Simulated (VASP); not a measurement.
All values below come from PBE GGA, VASP's PBE PAW potentials (set 64) (plane waves; VASP 6.6.1).

The input files of a VASP run:

File POSCAR:
```
Si2W
1
   -1.5848620000     1.5848620000     3.8464160000
    1.5848620000    -1.5848620000     3.8464160000
    1.5848620000     1.5848620000    -3.8464160000
Si W
2 1
Direct
  0.3349900000   0.3349900000   0.0000000000
  0.6650100000   0.6650100000   0.0000000000
  0.0000000000   0.0000000000   0.0000000000
```

INCAR:
```
! general
SYSTEM  = Si2W
PREC    = Accurate
ENCUT   = 300
LREAL   = .False.
LASPH   = .True.
NBANDS  = 19

! electronic loop
EDIFF   = 1E-6
NELM    = 100
ALGO    = Normal
LMAXMIX = 6

! smearing
ISMEAR  = -1
SIGMA   = 0.1

! functional
GGA     = PE

! ions
ISIF    = 2

! output
LWAVE   = .False.
LCHARG  = .False.
```

File KPOINTS:
```
Automatic mesh
0
Gamma
10 10 10
0 0 0
```

POTCAR, in this order: Si W_sv (PBE.64 set). Program: vasp_std.

Output of the run:

**OUTCAR**
```
 ion  position               nearest neighbor table
   1  0.335  0.335  0.000-   2 2.54   3 2.58   3 2.58   3 2.58   3 2.58   3 2.58   2 2.59   2 2.59
                             2 2.59   2 2.59
   2  0.665  0.665  0.000-   1 2.54   3 2.58   3 2.58   3 2.58   3 2.58   3 2.58   1 2.59   1 2.59
                             1 2.59   1 2.59
   3  0.000  0.000  0.000-   2 2.58   2 2.58   2 2.58   1 2.58   2 2.58   1 2.58   1 2.58   1 2.58
                             1 2.58   2 2.58
  LATTYP: Found a body centered tetragonal cell.
 ALAT       =     3.1697240000
 C/A-ratio  =     2.4269721906
 Subroutine PRICEL returns:
 Original cell was already a primitive cell.
 Subroutine GETGRP returns: Found 16 space group operations
The static configuration has the point symmetry D_4h.
The dynamic configuration has the point symmetry D_4h.
 Subroutine INISYM returns: Found 16 space group operations
 Subroutine IBZKPT returns following result:
 Found    102 irreducible k-points:

 Following reciprocal coordinates:
            Coordinates               Weight
  0.000000  0.000000  0.000000      1.000000
  0.100000 -0.000000  0.000000      8.000000
  0.200000 -0.000000  0.000000      8.000000
  0.300000  0.000000 -0.000000      8.000000
  0.400000  0.000000 -0.000000      8.000000
  0.500000  0.000000 -0.000000      4.000000
  0.100000  0.100000  0.000000      8.000000
  0.200000  0.100000  0.000000     16.000000
  0.300000  0.100000 -0.000000     16.000000
  0.400000  0.100000  0.000000     16.000000
  0.500000  0.100000  0.000000     16.000000
 -0.400000  0.100000  0.000000     16.000000
 -0.300000  0.100000  0.000000     16.000000
 -0.200000  0.100000 -0.000000     16.000000
 -0.100000  0.100000  0.000000      4.000000
  0.200000  0.200000  0.000000      8.000000
  0.300000  0.200000 -0.000000     16.000000
  0.400000  0.200000  0.000000     16.000000
  0.500000  0.200000  0.000000     16.000000
...
```

OSZICAR:
```
       N       E                     dE             d eps       ncg     rms          rms(c)
DAV:   1     0.957038825883E+02    0.95704E+02   -0.76994E+03  3935   0.797E+02
DAV:   2    -0.222970372843E+02   -0.11800E+03   -0.11473E+03  4384   0.240E+02
DAV:   3    -0.254833859311E+02   -0.31863E+01   -0.31617E+01  4840   0.388E+01
DAV:   4    -0.255046029227E+02   -0.21217E-01   -0.21195E-01  4476   0.337E+00
DAV:   5    -0.255047956752E+02   -0.19275E-03   -0.19275E-03  4498   0.321E-01    0.278E+01
DAV:   6    -0.247864947145E+02    0.71830E+00   -0.27561E+00  4259   0.120E+01    0.102E+01
DAV:   7    -0.247060059664E+02    0.80489E-01   -0.16285E-01  4234   0.226E+00    0.480E+00
DAV:   8    -0.246861873397E+02    0.19819E-01   -0.32671E-02  4397   0.136E+00    0.345E-01
DAV:   9    -0.246858041775E+02    0.38316E-03   -0.81126E-04  4444   0.217E-01    0.199E-01
DAV:  10    -0.246857200690E+02    0.84109E-04   -0.20740E-04  4525   0.115E-01    0.433E-02
DAV:  11    -0.246857152454E+02    0.48235E-05   -0.27504E-05  4442   0.344E-02    0.171E-02
DAV:  12    -0.246857157709E+02   -0.52548E-06   -0.94989E-07  2873   0.632E-03
   1 F= -.24685716E+02 E0= -.24680284E+02  d E =-.108631E-01
```

**OUTCAR**
```
------------------------ aborting loop because EDIFF is reached ----------------------------------------
  FORCE on cell =-STRESS in cart. coord.  units (eV):
  Direction    XX          YY          ZZ          XY          YZ          ZX
  --------------------------------------------------------------------------------------
  Total        3.2542323      3.2542323      4.1785485      0.0000000      0.0000000      0.0000000
  in kB      134.9149213    134.9149213    173.2354934      0.0000000      0.0000000      0.0000000
  external PRESSURE =     147.6884453 kB  Pullay stress =       0.0000000 kB
  volume of cell :       38.65
      direct lattice vectors                 reciprocal lattice vectors
    -1.584862000  1.584862000  3.846416000     0.000000000  0.315484881  0.129991140
     1.584862000 -1.584862000  3.846416000     0.315484881  0.000000000  0.129991140
     1.584862000  1.584862000 -3.846416000     0.315484881  0.315484881  0.000000000
 POSITION                                       TOTAL-FORCE (eV/Angst)
 -----------------------------------------------------------------------------------
      0.00000      0.00000      2.57702         0.000000      0.000000     -0.245790
      0.00000      0.00000      5.11581        -0.000000     -0.000000      0.245790
      0.00000      0.00000      0.00000        -0.000000     -0.000000     -0.000000
 -----------------------------------------------------------------------------------
    total drift:                               -0.000000      0.000000      0.000000
  FREE ENERGIE OF THE ION-ELECTRON SYSTEM (eV)
  ---------------------------------------------------
  free  energy   TOTEN  =       -24.6857157709 eV

  energy  without entropy=      -24.6748526638  energy(sigma->0) =      -24.68028422
```
(Selected blocks of OUTCAR.)

OUTCAR:
```
 val. band max:       12.6069802209   @ k =   0.5000   0.5000   0.3000

 cond. band min:      12.6579750241   @ k =  -0.4000   0.4000   0.4000


 Fermi energy:        12.6154779787

 k-point     1 :       0.0000    0.0000    0.0000
  band No.  band energies     occupation
      1     -61.1088      2.00000
      2     -25.4226      2.00000
      3     -25.3874      2.00000
      4     -25.3874      2.00000
      5      -1.8380      2.00000
      6       5.4682      2.00000
      7       8.9956      2.00000
      8       9.0753      2.00000
      9       9.6392      2.00000
     10       9.6392      2.00000
     11      13.2490      0.00354
     12      15.4110      0.00000
     13      15.6515      0.00000
     14      15.7776      0.00000
     15      15.7776      0.00000
     16      17.5436      0.00000
     17      18.6711      0.00000
     18      18.6711      0.00000
     19      21.8327      0.00000

 k-point     2 :       0.1000   -0.0000    0.0000
  band No.  band energies     occupation
      1     -61.1081      2.00000
      2     -25.4209      2.00000
      3     -25.4125      2.00000
      4     -25.3851      2.00000
      5      -1.6388      2.00000
      6       5.4973      2.00000
      7       8.2905      2.00000
      8       9.0831      2.00000
      9       9.7707      2.00000
     10       9.9639      2.00000
     11      12.5331      1.39011
     12      14.9902      0.00000
     13      15.3494      0.00000
     14      16.0221      0.00000
     15      16.6023      0.00000
     16      17.7617      0.00000
     17      18.6898      0.00000
     18      19.2935      0.00000
     19      22.6687      0.00000

 k-point     3 :       0.2000   -0.0000    0.0000
  band No.  band energies     occupation
      1     -61.1057      2.00000
      2     -25.4778      2.00000
      3     -25.4159      2.00000
      4     -25.3792      2.00000
      5      -1.0567      2.00000
      6       5.4576      2.00000
      7       7.3209      2.00000
...
```

At this cut-off the stress carries a Pulay error, which pulls relaxed volumes low. Unless said otherwise, spin-orbit coupling is left out, though it shifts the bands of the heavy elements here.

The structure comes from a computed database's Si2W entry; how it stands against other phases isn't given here. The cell was scaled from that entry and is compressed, hence the large positive pressure; it was not relaxed at this level. The run is one of a series of settings (NBANDS = 19 against the base run), some of them coarse on purpose.
